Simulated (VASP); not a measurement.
OSZICAR of a VASP run on AlZn35O36:

OSZICAR:
```
...
RMM:   8    -0.327054356428E+03    0.40316E+00   -0.54132E+00   764   0.466E+00    0.120E+01
RMM:   9    -0.327060179402E+03   -0.58230E-02   -0.19981E+00   764   0.362E+00    0.162E+00
RMM:  10    -0.327038080968E+03    0.22098E-01   -0.76000E-01   780   0.114E+00    0.710E-01
RMM:  11    -0.327046313882E+03   -0.82329E-02   -0.11054E-01   771   0.646E-01    0.283E-01
RMM:  12    -0.327054515052E+03   -0.82012E-02   -0.31106E-02   784   0.248E-01    0.276E-01
RMM:  13    -0.327052741652E+03    0.17734E-02   -0.12725E-02   764   0.149E-01    0.107E-01
RMM:  14    -0.327053056271E+03   -0.31462E-03   -0.36839E-03   801   0.815E-02    0.986E-02
RMM:  15    -0.327053077400E+03   -0.21129E-04   -0.68759E-04   800   0.379E-02    0.765E-02
RMM:  16    -0.327053036769E+03    0.40631E-04   -0.44709E-04   761   0.374E-02    0.224E-02
RMM:  17    -0.327053030752E+03    0.60170E-05   -0.44946E-05   544   0.136E-02
   1 F= -.32705303E+03 E0= -.32705303E+03  d E =-.327053E+03
       N       E                     dE             d eps       ncg     rms          rms(c)
DAV:   1    -0.326495894366E+03    0.55714E+00   -0.48881E+02   764   0.380E+01    0.465E+00
RMM:   2    -0.328230635898E+03   -0.17347E+01   -0.20290E+01   764   0.698E+00    0.244E+00
RMM:   3    -0.328258091233E+03   -0.27455E-01   -0.18344E+00   767   0.259E+00    0.160E+00
RMM:   4    -0.328222223139E+03    0.35868E-01   -0.25706E-01   793   0.108E+00    0.104E+00
RMM:   5    -0.328208084194E+03    0.14139E-01   -0.77056E-02   764   0.543E-01    0.344E-01
RMM:   6    -0.328207572314E+03    0.51188E-03   -0.26930E-02   764   0.259E-01    0.225E-01
RMM:   7    -0.328207378522E+03    0.19379E-03   -0.46184E-03   766   0.149E-01    0.828E-02
RMM:   8    -0.328207388556E+03   -0.10034E-04   -0.18906E-03   776   0.632E-02    0.490E-02
RMM:   9    -0.328207406582E+03   -0.18026E-04   -0.44812E-04   766   0.305E-02    0.191E-02
RMM:  10    -0.328207410695E+03   -0.41129E-05   -0.77540E-05   601   0.137E-02
   2 F= -.32820741E+03 E0= -.32820741E+03  d E =-.115438E+01
       N       E                     dE             d eps       ncg     rms          rms(c)
DAV:   1    -0.328194797388E+03    0.12609E-01   -0.15054E+01   872   0.681E+00    0.839E-01
RMM:   2    -0.328237250124E+03   -0.42453E-01   -0.52415E-01   765   0.116E+00    0.380E-01
RMM:   3    -0.328236038201E+03    0.12119E-02   -0.47296E-02   764   0.429E-01    0.245E-01
RMM:   4    -0.328234876842E+03    0.11614E-02   -0.91494E-03   800   0.176E-01    0.144E-01
RMM:   5    -0.328234590665E+03    0.28618E-03   -0.19182E-03   754   0.860E-02    0.502E-02
RMM:   6    -0.328234596194E+03   -0.55290E-05   -0.65876E-04   754   0.412E-02    0.341E-02
RMM:   7    -0.328234595239E+03    0.95514E-06   -0.13260E-04   689   0.232E-02    0.199E-02
RMM:   8    -0.328234597854E+03   -0.26156E-05   -0.50576E-05   568   0.104E-02
   3 F= -.32823460E+03 E0= -.32823460E+03  d E =-.118157E+01
       N       E                     dE             d eps       ncg     rms          rms(c)
DAV:   1    -0.328213417605E+03    0.21178E-01   -0.43287E+01   776   0.122E+01    0.134E+00
RMM:   2    -0.328322084577E+03   -0.10867E+00   -0.12454E+00   765   0.195E+00    0.849E-01
RMM:   3    -0.328325586189E+03   -0.35016E-02   -0.13813E-01   766   0.712E-01    0.487E-01
RMM:   4    -0.328323412823E+03    0.21734E-02   -0.17071E-02   795   0.266E-01    0.307E-01
RMM:   5    -0.328322464484E+03    0.94834E-03   -0.43369E-03   766   0.141E-01    0.129E-01
RMM:   6    -0.328322486174E+03   -0.21690E-04   -0.16686E-03   766   0.688E-02    0.724E-02
RMM:   7    -0.328322436094E+03    0.50079E-04   -0.30149E-04   751   0.379E-02    0.318E-02
RMM:   8    -0.328322446506E+03   -0.10411E-04   -0.15739E-04   670   0.180E-02    0.250E-02
RMM:   9    -0.328322438208E+03    0.82980E-05   -0.32714E-05   528   0.102E-02
   4 F= -.32832244E+03 E0= -.32832244E+03  d E =-.878404E-01
       N       E                     dE             d eps       ncg     rms          rms(c)
DAV:   1    -0.328322325919E+03    0.12059E-03   -0.17669E-01   828   0.773E-01    0.852E-02
RMM:   2    -0.328322747715E+03   -0.42180E-03   -0.48909E-03   766   0.123E-01    0.543E-02
RMM:   3    -0.328322754894E+03   -0.71792E-05   -0.52929E-04   746   0.447E-02    0.292E-02
RMM:   4    -0.328322747232E+03    0.76615E-05   -0.67632E-05   616   0.161E-02
   5 F= -.32832275E+03 E0= -.32832275E+03  d E =-.881494E-01
       N       E                     dE             d eps       ncg     rms          rms(c)
DAV:   1    -0.328334086434E+03   -0.11332E-01   -0.81717E+00   792   0.528E+00    0.439E-01
RMM:   2    -0.328341830369E+03   -0.77439E-02   -0.11153E-01   764   0.686E-01    0.300E-01
RMM:   3    -0.328341498451E+03    0.33192E-03   -0.11884E-02   764   0.233E-01    0.175E-01
RMM:   4    -0.328340988139E+03    0.51031E-03   -0.25015E-03   774   0.986E-02    0.945E-02
RMM:   5    -0.328340847741E+03    0.14040E-03   -0.77338E-04   762   0.564E-02    0.306E-02
RMM:   6    -0.328340847859E+03   -0.11816E-06   -0.23892E-04   739   0.265E-02    0.176E-02
RMM:   7    -0.328340846955E+03    0.90386E-06   -0.46909E-05   546   0.136E-02
   6 F= -.32834085E+03 E0= -.32834085E+03  d E =-.180997E-01
       N       E                     dE             d eps       ncg     rms          rms(c)
DAV:   1    -0.328340998001E+03   -0.15014E-03   -0.16813E-01   864   0.755E-01    0.635E-02
RMM:   2    -0.328341162785E+03   -0.16478E-03   -0.23713E-03   764   0.102E-01    0.447E-02
RMM:   3    -0.328341155038E+03    0.77467E-05   -0.26252E-04   748   0.353E-02    0.260E-02
RMM:   4    -0.328341144957E+03    0.10081E-04   -0.56632E-05   600   0.160E-02    0.159E-02
RMM:   5    -0.328341141459E+03    0.34972E-05   -0.20712E-05   481   0.976E-03
   7 F= -.32834114E+03 E0= -.32834114E+03  d E =-.183942E-01
       N       E                     dE             d eps       ncg     rms          rms(c)
DAV:   1    -0.328340868764E+03    0.27619E-03   -0.27371E+00   792   0.316E+00    0.302E-01
RMM:   2    -0.328346588594E+03   -0.57198E-02   -0.62177E-02   764   0.512E-01    0.206E-01
RMM:   3    -0.328346916854E+03   -0.32826E-03   -0.76162E-03   764   0.190E-01    0.107E-01
RMM:   4    -0.328346862811E+03    0.54042E-04   -0.82430E-04   773   0.677E-02    0.745E-02
RMM:   5    -0.328346818764E+03    0.44047E-04   -0.23120E-04   758   0.360E-02    0.342E-02
RMM:   6    -0.328346823960E+03   -0.51957E-05   -0.78072E-05   687   0.163E-02
   8 F= -.32834682E+03 E0= -.32834682E+03  d E =-.568250E-02
       N       E                     dE             d eps       ncg     rms          rms(c)
DAV:   1    -0.328340610989E+03    0.62078E-02   -0.31278E+00   792   0.338E+00    0.326E-01
RMM:   2    -0.328347238308E+03   -0.66273E-02   -0.71952E-02   764   0.551E-01    0.226E-01
RMM:   3    -0.328347616523E+03   -0.37821E-03   -0.87989E-03   764   0.204E-01    0.118E-01
RMM:   4    -0.328347551257E+03    0.65266E-04   -0.95185E-04   772   0.728E-02    0.828E-02
RMM:   5    -0.328347499199E+03    0.52058E-04   -0.27484E-04   762   0.391E-02    0.375E-02
RMM:   6    -0.328347505605E+03   -0.64064E-05   -0.92895E-05   695   0.178E-02
   9 F= -.32834751E+03 E0= -.32834751E+03  d E =-.636415E-02
       N       E                     dE             d eps       ncg     rms          rms(c)
DAV:   1    -0.328347163974E+03    0.33522E-03   -0.36008E-01   824   0.115E+00    0.107E-01
RMM:   2    -0.328347881009E+03   -0.71703E-03   -0.78236E-03   765   0.182E-01    0.715E-02
RMM:   3    -0.328347923227E+03   -0.42218E-04   -0.96327E-04   761   0.676E-02    0.359E-02
RMM:   4    -0.328347916724E+03    0.65029E-05   -0.10115E-04   710   0.236E-02    0.257E-02
RMM:   5    -0.328347911242E+03    0.54822E-05   -0.28925E-05   495   0.128E-02
  10 F= -.32834791E+03 E0= -.32834791E+03  d E =-.676978E-02
       N       E                     dE             d eps       ncg     rms          rms(c)
DAV:   1    -0.328347606128E+03    0.31060E-03   -0.16668E+00   808   0.245E+00    0.194E-01
RMM:   2    -0.328350002193E+03   -0.23961E-02   -0.26928E-02   764   0.327E-01    0.117E-01
RMM:   3    -0.328350069190E+03   -0.66996E-04   -0.30371E-03   764   0.119E-01    0.662E-02
RMM:   4    -0.328350042017E+03    0.27173E-04   -0.37533E-04   765   0.436E-02    0.413E-02
RMM:   5    -0.328350029384E+03    0.12633E-04   -0.10037E-04   706   0.224E-02    0.161E-02
RMM:   6    -0.328350031498E+03   -0.21144E-05   -0.30575E-05   523   0.105E-02
  11 F= -.32835003E+03 E0= -.32835003E+03  d E =-.212026E-02
       N       E                     dE             d eps       ncg     rms          rms(c)
DAV:   1    -0.328349862833E+03    0.16655E-03   -0.16369E-01   848   0.770E-01    0.621E-02
RMM:   2    -0.328350107699E+03   -0.24487E-03   -0.27379E-03   764   0.104E-01    0.382E-02
RMM:   3    -0.328350115043E+03   -0.73448E-05   -0.31048E-04   747   0.380E-02    0.222E-02
RMM:   4    -0.328350112405E+03    0.26382E-05   -0.40701E-05   567   0.146E-02
  12 F= -.32835011E+03 E0= -.32835011E+03  d E =-.220116E-02
       N       E                     dE             d eps       ncg     rms          rms(c)
DAV:   1    -0.328350167262E+03   -0.52219E-04   -0.70592E-01   792   0.161E+00    0.120E-01
RMM:   2    -0.328351084529E+03   -0.91727E-03   -0.10241E-02   764   0.209E-01    0.794E-02
RMM:   3    -0.328351125373E+03   -0.40844E-04   -0.12317E-03   764   0.754E-02    0.441E-02
RMM:   4    -0.328351114845E+03    0.10528E-04   -0.13775E-04   730   0.269E-02    0.291E-02
RMM:   5    -0.328351108765E+03    0.60810E-05   -0.45489E-05   603   0.151E-02
  13 F= -.32835111E+03 E0= -.32835111E+03  d E =-.996359E-03
```

Q: Which electronic solver shows in the log?

A: It is blocked Davidson (DAV) at the start of each ionic step and then RMM-DIIS (RMM). The INCAR had ALGO = Fast.

Q: Can the final energy be trusted as converged?

A: Self-consistency was reached. It stopped with EDIFF = 1E-5, NELM = 100, NSW = 60 and EDIFFG = -0.03 after 13 ionic steps (PBE GGA, plane waves, VASP's PBE PAW potentials (set 64)).  The cell is charged, with a uniform compensating background. The supercell is sampled at Γ alone, which is coarse: total energies, pressure and levels can be off, energies of defects by several tenths of an eV.

The cell is a supercell with a defect, built from ZnO (wurtzite): Al_Zn, charge +1. The run is not spin-polarised, so no state with unpaired spins was tried.
